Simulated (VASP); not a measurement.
# Cr3B4 (P6/mmm) in VASP: single point with PBE

Aim: the single point of Cr3B4 with PBE.

All numbers are computed with VASP 6.6.1; they aren't measurements. Logs are shortened: lines on timing, memory, paths and dates and some standing lists are left out, and cuts for length are marked.

### Step 1. The cell of the first run

It takes space group P6/mmm (No. 191, hexagonal). Conventional cell: a = 4.608 Å, b = 4.608 Å, c = 4.200 Å, α = 90.00°, β = 90.00°, γ = 120.00°. Within 2.8 Å of Cr (site symmetry mmm) lie 2 B at 2.10 Å and 4 Cr at 2.30 Å. B (site symmetry 6/mmm) has 6 B at 2.30 Å and 12 Cr at 3.12 Å within 3.2 Å. B (site symmetry mmm) has 2 Cr at 2.10 Å and 6 B at 2.30 Å within 2.8 Å.

The cell was generated, and may not be a known phase.

### Step 2. Single point, PBE, collinear spin, ferrimagnetic start

INCAR

```
SYSTEM = Cr3B4
PREC = Accurate
ENCUT = 500
EDIFF = 1E-6
ISMEAR = 0
SIGMA = 0.1
LREAL = .False.
LASPH = .True.
NELM = 200
ALGO = Normal
ISIF = 2
LWAVE = .False.
LCHARG = .False.
ISPIN = 2
MAGMOM = 3 3 -3 0 0 0 0
LORBIT = 11
LMAXMIX = 4
GGA = PE
NBANDS = 37
GGA_COMPAT = .False.
```

KPOINTS

```
regular mesh
0
Gamma
  6 6 4
  0 0 0
```

POSCAR

```
Cr3B4
1.0
    4.6079161700      0.0000000000      0.0000000000
   -2.3039580800      3.9905724600      0.0000000000
    0.0000000000      0.0000000000      4.1999931900
Cr B
3 4
Direct
    0.5000000000      0.0000000000      0.0000000000
    0.0000000000      0.5000000000      0.0000000000
    0.5000000000      0.5000000000      0.0000000000
    0.0000000000      0.0000000000      0.5000000000
    0.5000000000      0.0000000000      0.5000000000
    0.0000000000      0.5000000000      0.5000000000
    0.5000000000      0.5000000000      0.5000000000
```

Potentials or basis: VASP PAW PBE potentials, release 64 (Cr_pv, B).

The run is started by

```
> cat potpaw_PBE.64/Cr_pv/POTCAR potpaw_PBE.64/B/POTCAR > POTCAR
> mpirun -np 1 vasp_std > vasp.out
```

OUTCAR:

```text
SYSTEM = Cr3B4
   PREC = Accurate
   ENCUT = 500
   EDIFF = 1E-6
   ISMEAR = 0
   LREAL = .False.
   LASPH = .True.
   NELM = 200
   ISIF = 2
   ISPIN = 2
   LORBIT = 11
   GGA = PE

 ion  position               nearest neighbor table
   1  0.500  0.000  0.000-   5 2.10   5 2.10   3 2.30   3 2.30   2 2.30   2 2.30
   2  0.000  0.500  0.000-   6 2.10   6 2.10   3 2.30   3 2.30   1 2.30   1 2.30
   3  0.500  0.500  0.000-   7 2.10   7 2.10   1 2.30   1 2.30   2 2.30   2 2.30
   4  0.000  0.000  0.500-
   5  0.500  0.000  0.500-   1 2.10   1 2.10
   6  0.000  0.500  0.500-   2 2.10   2 2.10
   7  0.500  0.500  0.500-   3 2.10   3 2.10

  LATTYP: Found a hexagonal cell.
 ALAT       =     4.6079161700
 C/A-ratio  =     0.9114734372

  Lattice vectors:

 A1 = (   4.6079161700,   0.0000000000,   0.0000000000)
 A2 = (  -2.3039580800,   3.9905724600,   0.0000000000)
 A3 = (   0.0000000000,   0.0000000000,   4.1999931900)

Analysis of symmetry for initial positions (statically):
=====================================================================
 Subroutine PRICEL returns:
 Original cell was already a primitive cell.

 Routine SETGRP: Setting up the symmetry group for a
 hexagonal supercell.

 Subroutine GETGRP returns: Found 24 space group operations
 (whereof 24 operations were pure point group operations)
 out of a pool of 24 trial point group operations.

The static configuration has the point symmetry D_6h.

Analysis of symmetry for dynamics (positions and initial velocities):
=====================================================================
 Subroutine PRICEL returns:
 Original cell was already a primitive cell.

 Routine SETGRP: Setting up the symmetry group for a
 hexagonal supercell.

 Subroutine GETGRP returns: Found 24 space group operations
 (whereof 24 operations were pure point group operations)
 out of a pool of 24 trial point group operations.

The dynamic configuration has the point symmetry D_6h.

Analysis of structural, dynamic, and magnetic symmetry:
=====================================================================
 Subroutine PRICEL returns:
 Original cell was already a primitive cell.

 Routine SETGRP: Setting up the symmetry group for a
 hexagonal supercell.

 Subroutine GETGRP returns: Found  8 space group operations
 (whereof  8 operations were pure point group operations)
 out of a pool of 24 trial point group operations.

The overall configuration has the point symmetry D_2h.

 Subroutine INISYM returns: Found  8 space group operations
 (whereof  8 operations are pure point group operations),
 and found     1 'primitive' translations

----------------------------------------------------------------------------------------

                                     Primitive cell

  volume of cell :      77.2304

  direct lattice vectors                    reciprocal lattice vectors
     4.607916170  0.000000000  0.000000000     0.217017837  0.125295306  0.000000000
    -2.303958080  3.990572460  0.000000000     0.000000000  0.250590613  0.000000000
     0.000000000  0.000000000  4.199993190     0.000000000  0.000000000  0.238095624

  length of vectors
     4.607916170  4.607916166  4.199993190     0.250590613  0.250590613  0.238095624

  position of ions in fractional coordinates (direct lattice)
     0.500000000  0.000000000  0.000000000
     0.000000000  0.500000000  0.000000000
     0.500000000  0.500000000  0.000000000
     0.000000000  0.000000000  0.500000000
     0.500000000  0.000000000  0.500000000
     0.000000000  0.500000000  0.500000000
     0.500000000  0.500000000  0.500000000

  ion indices of the primitive-cell ions
   primitive index   ion index
                 1           1
                 2           2
                 3           3
                 4           4
                 5           5
[... 33 lines left out ...]
 -0.166667  0.166667  0.000000      2.000000
  0.333333  0.000000  0.000000      4.000000
 -0.333333  0.333333  0.000000      2.000000
  0.500000  0.000000  0.000000      2.000000
[... 16 lines left out ...]
  0.333333  0.166667  0.250000      8.000000
 -0.166667  0.500000  0.250000      8.000000
 [... further k-points ...]
   k-points           NKPTS =     39   k-points in BZ     NKDIM =     39   number of bands    NBANDS=     37
   number of dos      NEDOS =    301   number of ions     NIONS =      7
   total plane-waves  NPLWV =  41472
   dimension x,y,z NGX =    36 NGY =   36 NGZ =   32
   dimension x,y,z NGXF=    72 NGYF=   72 NGZF=   64
   ions per type =               3   4
   NGX,Y,Z   is equivalent  to a cutoff of  12.99, 12.99, 12.67 a.u.
   NGXF,Y,Z  is equivalent  to a cutoff of  25.98, 25.98, 25.33 a.u.
 SYSTEM =  Cr3B4
   PREC   = accura    normal or accurate (medium, high low for compatibility)
   ISTART =      0    job   : 0-new  1-cont  2-samecut
   ICHARG =      2    charge: 1-file 2-atom 10-const
   ISPIN  =      2    spin polarized calculation?
   LNONCOLLINEAR =      F non collinear calculations
   LSORBIT =      F    spin-orbit coupling
   LASPH  =      T    aspherical Exc in radial PAW
   ENCUT  =  500.0 eV  36.75 Ry    6.06 a.u.   8.40  8.40  7.66*2*pi/ulx,y,z
   NELM   =    200;   NELMIN=  2; NELMDL= -5     # of ELM steps
   EDIFF  = 0.1E-05   stopping-criterion for ELM
   LREAL  =      F    real-space projection
   EDIFFG = 0.1E-04   stopping-criterion for IOM
   NSW    =      0    number of steps for IOM
   IBRION =     -1    ionic relax: 0-MD 1-quasi-New 2-CG
   NFREE  =      0    steps in history (QN), initial steepest desc. (CG)
   ISIF   =      2    stress and relaxation
   ISYM   =      2    0-nonsym 1-usesym 2-fastsym
   POTIM  = 0.5000    time-step for ionic-motion
   TEBEG  =    0.0;   TEEND  =   0.0 temperature during run
   PSTRESS=    0.0 pullay stress
   NELECT =      48.0000    total number of electrons
   NUPDOWN=      -1.0000    fix difference up-down
   EMIN   =  10.00;   EMAX   =-10.00  energy-range for DOS
   EFERMI =   0.00;   METHOD = LEGACY
   ISMEAR =     0;   SIGMA  =   0.10  broadening in eV -4-tet -1-fermi 0-gaus
   EFERMI_NEDOS =   21; number of points for ismear=-14 and -15
   IALGO  =     38    algorithm
   IMIX   =      4    mixing-type and parameters
     AMIX     =   0.40;   BMIX     =  1.00
     AMIX_MAG =   1.60;   BMIX_MAG =  1.00
  volume/ion in A,a.u.               =      11.03        74.45
  Fermi-wavevector in a.u.,A,eV,Ry     =   1.397095  2.640126 26.556846  1.951873
  Thomas-Fermi vector in A             =   2.520384
   LORBIT       =     11    0 simple, 1 ext, 2 COOP (PROOUT), +10 PAW based schemes
   GGA     = PE    functional components
   LHFCALC =     F    Hartree Fock is set to
   AEXX    =    0.0000 exact exchange contribution
   IVDW    =     0    specifies the selected vdW correction
   LEPSILON=     F    determine dielectric tensor
   LRPA    =     F    only Hartree local field effects (RPA)
 spin polarized calculation
 Gauss-broadening in eV      SIGMA  =   0.10
  energy-cutoff  :      500.00
  volume of cell :       77.23
 maximum number of plane-waves:      2001
 NGX is ok and might be reduce to    36
   NGX = 17   NGY = 17   NGZ = 15

 number of electron      48.0000029 magnetization       0.0201406

 Free energy of the ion-electron system (eV)
  ---------------------------------------------------
  ext. energy  EPLUGINS =         0.00000000
  ---------------------------------------------------
  free energy    TOTEN  =       -44.30523556 eV

  energy without entropy =      -44.27029935  energy(sigma->0) =      -44.28776746

 E-fermi :   7.0370     XC(G=0): -11.8592

 val. band max:        7.0298283629   @ k =   0.5000   0.3333   0.2500
 cond. band min:       7.0412486508   @ k =   0.5000   0.3333   0.0000
 fundamental gap:      0.0114202879
 Fermi energy:         7.0370339138

 spin component 1

 k-point     1 :       0.0000    0.0000    0.0000
  band No.  band energies     occupation
      1     -36.6842      1.00000
      2     -36.2017      1.00000
      3     -36.0722      1.00000
      4     -35.9698      1.00000
      5     -35.8164      1.00000
      6     -35.3731      1.00000
[... 925 lines left out ...]
     35      11.0407      0.00000
     36      11.9547      0.00000

 [... further k-points ...]

 spin component 2

 k-point     1 :       0.0000    0.0000    0.0000
  band No.  band energies     occupation
      1     -36.6884      1.00000
      2     -36.2839      1.00000
      3     -36.0715      1.00000
      4     -35.9807      1.00000
      5     -35.5690      1.00000
      6     -35.4491      1.00000
[... 925 lines left out ...]
     35      11.0339      0.00000
     36      11.9378      0.00000

 [... further k-points ...]

 [bands above 36 left out]

------------------------ aborting loop because EDIFF is reached ----------------------------------------

  FORCE on cell =-STRESS in cart. coord.  units (eV):
  Direction    XX          YY          ZZ          XY          YZ          ZX
  --------------------------------------------------------------------------------------
  -------------------------------------------------------------------------------------
  Total       -6.2953733     -6.5148120     -2.8288416     -0.1900395      0.0000000      0.0000000
  in kB     -130.6001613   -135.1525088    -58.6855055     -3.9424489      0.0000000      0.0000000
  external PRESSURE =    -108.1460586 kB  Pullay stress =       0.0000000 kB

 VOLUME and BASIS-vectors are now :
 -----------------------------------------------------------------------------
  energy-cutoff  :      500.00
  volume of cell :       77.23
      direct lattice vectors                 reciprocal lattice vectors
     4.607916170  0.000000000  0.000000000     0.217017837  0.125295306  0.000000000
    -2.303958080  3.990572460  0.000000000     0.000000000  0.250590613  0.000000000
     0.000000000  0.000000000  4.199993190     0.000000000  0.000000000  0.238095624

 POSITION                                       TOTAL-FORCE (eV/Angst)
 -----------------------------------------------------------------------------------
      2.30396      0.00000      0.00000         0.000000      0.000000      0.000000
     -1.15198      1.99529      0.00000        -0.000000      0.000000      0.000000
      1.15198      1.99529      0.00000        -0.000000      0.000000      0.000000
      0.00000      0.00000      2.10000        -0.000000      0.000000      0.000000
      2.30396      0.00000      2.10000        -0.000000      0.000000      0.000000
     -1.15198      1.99529      2.10000        -0.000000      0.000000      0.000000
      1.15198      1.99529      2.10000        -0.000000      0.000000      0.000000
 -----------------------------------------------------------------------------------
    total drift:                                0.000000      0.000000     -0.000000

  FREE ENERGIE OF THE ION-ELECTRON SYSTEM (eV)
  ---------------------------------------------------
  free  energy   TOTEN  =       -44.3052355649 eV

  energy  without entropy=      -44.2702993453  energy(sigma->0) =      -44.28776746

 total charge

# of ion       s       p       d       tot
------------------------------------------
    1        0.423   6.310   4.416  11.149
    2        0.423   6.310   4.416  11.149
    3        0.423   6.311   4.412  11.146
    4        0.744   0.635   0.000   1.379
    5        0.729   0.865   0.000   1.594
    6        0.729   0.865   0.000   1.594
    7        0.729   0.865   0.000   1.594
--------------------------------------------------
tot          4.200  22.162  13.244  39.606

 magnetization (x)

# of ion       s       p       d       tot
------------------------------------------
    1        0.007   0.004   0.348   0.360
    2        0.007   0.004   0.348   0.360
    3       -0.015  -0.010  -0.679  -0.704
    4        0.000  -0.000   0.000  -0.000
    5       -0.002   0.006   0.000   0.004
    6       -0.002   0.006   0.000   0.004
    7        0.006  -0.011   0.000  -0.005
--------------------------------------------------
tot          0.001   0.001   0.017   0.018
```

Run time: 3.4 min. Hardware: 1 thread of Oxide Virtual Turin-like, shared host; peak memory 0.28 GiB.

Results:

* Free energy: -44.3052 eV
* Pressure: -10.8 GPa
* Band gap on the k mesh: zero (filled and empty bands overlap)
* Net moment: 0.02 μB per cell
* Site moments: Cr +0.36, -0.70 (each value once); B -0.00, +0.00, -0.01 (each value once) μB
* Valence electrons inside the program's atomic spheres: Cr 11.15; B 1.38, 1.59 (each value once)

Levels at points of the mesh, in eV from the Fermi level:
Spin up:
```tsv
k point	band 21	band 22	band 23	band 24	band 25	band 26	band 27	band 28
(0.00, 0.00, 0.00)	-2.21	-1.45	-1.26	-0.75	1.50	1.52	1.83	1.86
(0.50, 0.00, 0.00)	-0.80	-0.72	-0.49	-0.35	0.40	0.86	1.24	1.82
(0.50, 0.50, 0.00)	-0.55	-0.43	-0.37	-0.10	0.07	1.08	1.24	1.59
(0.00, 0.00, 0.50)	-2.38	-2.02	-1.90	0.17	0.55	0.55	1.29	1.57
(0.50, 0.00, 0.50)	-0.72	-0.71	-0.48	-0.47	-0.32	0.02	0.20	0.26
(0.50, 0.50, 0.50)	-0.60	-0.56	-0.34	-0.33	-0.32	-0.11	-0.08	0.62
```
Spin down:
```csv
k point,band 20,band 21,band 22,band 23,band 24,band 25,band 26,band 27,band 28,band 29
"(0.00, 0.00, 0.00)",-2.36,-2.20,-1.47,-1.23,-0.75,1.53,1.53,1.83,1.86,2.04
"(0.50, 0.00, 0.00)",-1.14,-0.52,-0.50,-0.47,-0.22,0.17,1.12,1.14,1.68,1.68
"(0.50, 0.50, 0.00)",-1.01,-0.95,-0.84,-0.63,-0.29,0.56,0.75,1.29,1.86,1.91
"(0.00, 0.00, 0.50)",-2.38,-2.37,-2.01,-1.90,0.17,0.47,0.65,1.34,1.57,1.82
"(0.50, 0.00, 0.50)",-0.88,-0.64,-0.57,-0.46,-0.45,-0.22,-0.10,0.06,0.50,1.62
"(0.50, 0.50, 0.50)",-0.91,-0.84,-0.60,-0.57,-0.41,-0.13,-0.04,0.05,0.34,1.81
```

Caveat: the k points lie up to 0.37 Å⁻¹ apart, too coarse for converged energies and pressures of a metal.
